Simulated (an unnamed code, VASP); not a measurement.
# MoS2 (armchair MoS2 ribbon N=9 bare edges) in two plane-wave programs, part 3 of 3

Aim: how closely do two programs agree when they are given the same cell, functional and k mesh? Of the first pair: The structure shown is the start of the unnamed-code relaxation below; VASP solves that cell, so the two are compared at the walk's first step.

VASP 6.6.1 and the unnamed code.

So far. Step 4 (Comparison): The forces differ by 5.7 meV/Å r.m.s., which is 3.6 % of the r.m.s. force of 0.157 eV/Å (both taken over all components). Moments aren't recorded for both runs of this pair, so they may hold unlike magnetic states. Step 5 (unnamed code: relaxation, PBE): This is the run of step 2 again, met here at its other cell.

### 6. VASP: single point, PBE, relaxed atoms in a fixed cell, pair 2

Level of this step: PBE, zero-moment start; plane waves and PAW (Mo_sv, S) (VASP).

The same cell, functional, mesh and smearing now go to VASP, with its own data sets.

INCAR

```
SYSTEM = MoS2
PREC = Accurate
ENCUT = 500
EDIFF = 1E-06
NELM = 200
ISMEAR = -1
SIGMA = 0.05
LREAL = .FALSE.
ALGO = Normal
GGA = PE
NBANDS = 136
ISPIN = 2
MAGMOM = 0 0 -0 0 0 -0 0 0 -0 -0 -0 0 0 -0 -0 0 0 -0 -0 -0 -0 -0 -0 -0 -0 -0 -0
LASPH = .TRUE.
LMAXMIX = 4
LORBIT = 11
LWAVE = .FALSE.
LCHARG = .FALSE.
ISIF = 2
GGA_COMPAT = .FALSE.
KPAR = 4
```

POSCAR

```
MoS2
1.0
   19.7200000000      0.0000000000      0.0000000000
    0.0000000000     10.1200000000      0.0000000000
    0.0000000000      0.0000000000      5.3673135906
Mo S
9 18
Direct
    0.1837718694      0.5000000000      0.0164135630
    0.3374452418      0.5000000000      0.9935957462
    0.5000000000      0.5000000000      0.9998179871
    0.6625547582      0.5000000000      0.9935957462
    0.8162281306      0.5000000000      0.0164135630
    0.2522029001      0.5000000000      0.5069843351
    0.4189333504      0.5000000000      0.4984520389
    0.5810666496      0.5000000000      0.4984520389
    0.7477970999      0.5000000000      0.5069843351
    0.1702104506      0.6534725477      0.3263110499
    0.1702104506      0.3465274523      0.3263110499
    0.3358028392      0.6524785471      0.3349751329
    0.3358028392      0.3475214529      0.3349751329
    0.5000000000      0.6560039078      0.3343597298
    0.5000000000      0.3439960922      0.3343597298
    0.6641971608      0.6524785471      0.3349751329
    0.6641971608      0.3475214529      0.3349751329
    0.8297895494      0.6534725477      0.3263110499
    0.8297895494      0.3465274523      0.3263110499
    0.2572082988      0.6586399936      0.8299777396
    0.2572082988      0.3413600064      0.8299777396
    0.4189781294      0.6554355689      0.8338788723
    0.4189781294      0.3445644311      0.8338788723
    0.5810218706      0.6554355689      0.8338788723
    0.5810218706      0.3445644311      0.8338788723
    0.7427917012      0.6586399936      0.8299777396
    0.7427917012      0.3413600064      0.8299777396
```

KPOINTS

```
Automatic mesh
0
Gamma
1 1 12
0 0 0
```

PAW data sets: Mo_sv and S (PBE family, release 64).

Command:

```console
$ mpirun -np 4 vasp_std
```

The program printed:

```text
[banner, memory and clock lines left out]
running    4 mpi-ranks, on    1 nodes
[...]
[... a notice as in an earlier step ...]

 LDA part: xc-table for (Slater+PW92), standard interpolation
 POSCAR, INCAR and KPOINTS ok, starting setup
[...]
entering main loop
       N       E                     dE             d eps       ncg     rms          rms(c)
DAV:   1     0.196021644057E+04    0.19602E+04   -0.12104E+05  4816   0.142E+03
DAV:   2    -0.285384761225E+02   -0.19888E+04   -0.19434E+04  4856   0.332E+02
DAV:   3    -0.196774170019E+03   -0.16824E+03   -0.16551E+03  4360   0.864E+01
DAV:   4    -0.204731577313E+03   -0.79574E+01   -0.79033E+01  5056   0.170E+01
[...]
DAV:  26    -0.188693885488E+03   -0.67362E-05   -0.81260E-07  2816   0.159E-03    0.104E-03
DAV:  27    -0.188693886777E+03   -0.12888E-05   -0.17925E-07  2704   0.671E-04    0.108E-03
DAV:  28    -0.188693886975E+03   -0.19834E-06   -0.66941E-08  2240   0.486E-04
   1 F= -.18869389E+03 E0= -.18869143E+03  d E =-.490563E-02  mag=     0.0000
```

Parts of OUTCAR (step 6):

```text
  Total       -0.2054717     -0.2440281      9.4936481      0.0000000      0.0000000      0.0000000
  in kB       -0.3073393     -0.3650111     14.2003589      0.0000000      0.0000000      0.0000000
  external PRESSURE =       4.5093362 kB  Pullay stress =       0.0000000 kB

 POSITION                                       TOTAL-FORCE (eV/Angst)
 -----------------------------------------------------------------------------------
      3.62398      5.06000      0.08810        -0.005437     -0.000000     -0.003097
      6.65442      5.06000      5.33294         0.002482     -0.000000      0.021434
      9.86000      5.06000      5.36634        -0.000000     -0.000000      0.001056
     13.06558      5.06000      5.33294        -0.002482     -0.000000      0.021434
     16.09602      5.06000      0.08810         0.005437     -0.000000     -0.003097
      4.97344      5.06000      2.72114         0.000178     -0.000000      0.002322
      8.26137      5.06000      2.67535        -0.004309     -0.000000     -0.002629
     11.45863      5.06000      2.67535         0.004309     -0.000000     -0.002629
     14.74656      5.06000      2.72114        -0.000178     -0.000000      0.002322
      3.35655      6.61314      1.75141         0.001644     -0.006904     -0.006265
      3.35655      3.50686      1.75141         0.001644      0.006904     -0.006265
      6.62203      6.60308      1.79792        -0.000202     -0.007561      0.005868
      6.62203      3.51692      1.79792        -0.000202      0.007561      0.005868
      9.86000      6.63876      1.79461        -0.000000     -0.012111      0.000323
[...]
-----------------------------------------------------------------------------------
    total drift:                                0.000000      0.000000     -0.000534

  FREE ENERGIE OF THE ION-ELECTRON SYSTEM (eV)
  ---------------------------------------------------
  free  energy   TOTEN  =      -188.6938869750 eV

  energy  without entropy=     -188.6889813494  energy(sigma->0) =     -188.69143416

 magnetization (x)
# of ion       s       p       d       tot
------------------------------------------
    1       -0.000   0.000  -0.000  -0.000
    2        0.000   0.000   0.000   0.000
    3        0.000   0.000   0.000   0.000
    4        0.000   0.000   0.000   0.000
    5       -0.000   0.000  -0.000  -0.000
    6        0.000  -0.000   0.000   0.000
    7        0.000  -0.000  -0.000  -0.000
    8        0.000  -0.000  -0.000  -0.000
    9        0.000  -0.000   0.000   0.000
   10       -0.000   0.000   0.000   0.000
   11       -0.000   0.000   0.000   0.000
   12       -0.000  -0.000   0.000  -0.000
   13       -0.000  -0.000   0.000  -0.000
[...]
--------------------------------------------------
tot          0.000  -0.000   0.000   0.000

[... 1 part as in an earlier step ...]

[... 2 further parts left out ...]
[key lines of the parts left out:]
E-fermi :   0.4585
```

### 7. Differences

What differs besides the data sets and the points named for the pairs above, as far as they apply: the cutoff is 420 eV in the unnamed code and 500 eV in VASP. Total energies have different zeros and are not compared.

Compared:

```
      quantity  unnamed  VASP  difference
pressure (GPa)    0.51  0.45       +0.06
```

The largest component of a force difference here is 12 meV/Å.

### 8. Outcome

```yaml
r_m_s_force_difference_single_point_pbe_start_cell_pair_1: 5.7 meV/Å
difference_in_pressure_single_point_pbe_relaxed_atoms_in_a_fixed_cell_pair_2: 0.062 GPa
```

**Reading.** The r.m.s. force difference is 5.7 meV/Å (single point, PBE, start cell, pair 1), within the 12 meV/Å picked in this series as the mark of a large difference. Such differences can come from data sets, numerical settings and the points named under the comparisons, not from the functional's error against experiment.

[Lines on the potential files, build, host, timing and source positions are cut from VASP's logs without a mark.]

[Logs are printed without paths, hosts, clocks, repeated set-up lines and the standing remarks that a program may print on its own settings, such as how far it seeks lower states.]

[Hosts, paths, dates, database ids (printed as entryN), source tags and the programs' standing remarks are cut or masked in the printed files.]

[VASP runs that did not converge can be left out without a line of their own.]
